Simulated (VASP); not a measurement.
Input for VASP

File KPOINTS:
```
Automatic mesh
0
Gamma
7 7 7
0 0 0
```

### INCAR
```
SYSTEM = EuO
PREC = Accurate
ENCUT = 520
EDIFF = 1E-6
NELM = 100
ALGO = Normal
LREAL = .FALSE.
LASPH = .TRUE.
ISMEAR = -1
SIGMA = 1.0
GGA = PE
LMAXMIX = 6
LWAVE = .FALSE.
LCHARG = .FALSE.
ISIF = 2
```

POSCAR:
```
EuO
1
    0.0000000000     2.5700000000     2.5700000000
    2.5700000000     0.0000000000     2.5700000000
    2.5700000000     2.5700000000     0.0000000000
Eu O
1 1
Direct
  0.0000000000   0.0000000000   0.0000000000
  0.5000000000   0.5000000000   0.5000000000
```

POTCAR, in this order: Eu_2 O (PBE.64 set). Program: vasp_std.

Task: What happens when VASP runs on this input?

Result: There is a fault: SIGMA is far too large. The run ends without an error. Against the sound run, the energy per atom (σ→0) rises by 0.172 eV/atom; the pressure rises by 2.22 GPa; the band gap increases by 0.31 eV.

standard output:
```
 POSCAR found type information on POSCAR EuO
 POSCAR found :  2 types and       2 ions
 Reading from existing POTCAR
 Reading from existing POTCAR
 LDA part: xc-table for (Slater+PW92), standard interpolation
 POSCAR, INCAR and KPOINTS ok, starting setup
 WAVECAR not read
 entering main loop
       N       E                     dE             d eps       ncg     rms          rms(c)
DAV:   1     0.986490225072E+02    0.98649E+02   -0.61748E+03   448   0.120E+03
DAV:   2    -0.478199673595E+01   -0.10343E+03   -0.97999E+02   673   0.335E+02
DAV:   3    -0.150465201487E+02   -0.10265E+02   -0.97478E+01   708   0.102E+02
DAV:   4    -0.151968007493E+02   -0.15028E+00   -0.14781E+00   676   0.110E+01
DAV:   5    -0.151988191482E+02   -0.20184E-02   -0.20015E-02   680   0.888E-01    0.135E+01
DAV:   6    -0.137442525561E+02    0.14546E+01   -0.12244E+01   690   0.272E+01    0.134E+01
DAV:   7    -0.135662616370E+02    0.17799E+00   -0.89132E-01   691   0.851E+00    0.773E+00
DAV:   8    -0.135751738901E+02   -0.89123E-02   -0.69525E-02   671   0.362E+00    0.622E-01
DAV:   9    -0.135746632316E+02    0.51066E-03   -0.23904E-03   583   0.591E-01    0.112E-01
DAV:  10    -0.135749258768E+02   -0.26265E-03   -0.62857E-04   671   0.317E-01    0.618E-02
DAV:  11    -0.135749321459E+02   -0.62691E-05   -0.18959E-04   700   0.152E-01    0.139E-02
DAV:  12    -0.135749343292E+02   -0.21833E-05   -0.18641E-05   497   0.402E-02    0.339E-03
DAV:  13    -0.135749345951E+02   -0.26588E-06   -0.24983E-06   347   0.122E-02

 -----------------------------------------------------------------------------
|                                                                             |
|           W    W    AA    RRRRR   N    N  II  N    N   GGGG   !!!           |
|           W    W   A  A   R    R  NN   N  II  NN   N  G    G  !!!           |
|           W    W  A    A  R    R  N N  N  II  N N  N  G       !!!           |
|           W WW W  AAAAAA  RRRRR   N  N N  II  N  N N  G  GGG   !            |
|           WW  WW  A    A  R   R   N   NN  II  N   NN  G    G                |
|           W    W  A    A  R    R  N    N  II  N    N   GGGG   !!!           |
|                                                                             |
|     Your highest band is occupied at some k-points! Unless you are          |
|     performing a calculation for an insulator or semiconductor, without     |
|     unoccupied bands, you have included TOO FEW BANDS!! Please increase     |
|     the parameter NBANDS in file INCAR to ensure that the highest band      |
|     is unoccupied at all k-points. It is always recommended to include      |
|     a few unoccupied bands to accelerate the convergence of                 |
|     molecular-dynamics runs (even for insulators or semiconductors),        |
|     since the presence of unoccupied bands improves wavefunction            |
|     prediction and helps to suppress 'band-crossings'.                      |
|                                                                             |
 -----------------------------------------------------------------------------

   1 F= -.13574935E+02 E0= -.12788659E+02  d E =-.157255E+01
```

### OUTCAR
```
------------------------ aborting loop because EDIFF is reached ----------------------------------------
  FORCE on cell =-STRESS in cart. coord.  units (eV):
  Direction    XX          YY          ZZ          XY          YZ          ZX
  --------------------------------------------------------------------------------------
  Total       -1.3464569     -1.3464569     -1.3464569     -0.0000000      0.0000000      0.0000000
  in kB      -63.5438715    -63.5438715    -63.5438715     -0.0000000      0.0000000      0.0000000
  external PRESSURE =     -63.5438715 kB  Pullay stress =       0.0000000 kB
  volume of cell :       33.95
      direct lattice vectors                 reciprocal lattice vectors
     0.000000000  2.570000000  2.570000000    -0.194552529  0.194552529  0.194552529
     2.570000000  0.000000000  2.570000000     0.194552529 -0.194552529  0.194552529
     2.570000000  2.570000000  0.000000000     0.194552529  0.194552529 -0.194552529
  FREE ENERGIE OF THE ION-ELECTRON SYSTEM (eV)
  ---------------------------------------------------
  free  energy   TOTEN  =       -13.5749345951 eV

  energy  without entropy=      -12.0023832733  energy(sigma->0) =      -12.78865893
```
(Selected blocks of OUTCAR.)

To mend it, set ISMEAR = 0, set SIGMA = 0.05.

The mended run (PBE GGA, plane waves, VASP's PBE PAW potentials (set 64)) converges, and its OSZICAR ends with
```
   1 F= -.13132666E+02 E0= -.13132666E+02  d E =-.167620E-11
```

The compound is EuO in the rock salt structure. The cell was not relaxed at this level. VASP warned that the highest band is occupied, so more bands are needed. The 4f electrons are frozen in the core of the lanthanide potential, so 4f levels, which can set the real gap, and their magnetism are missing.
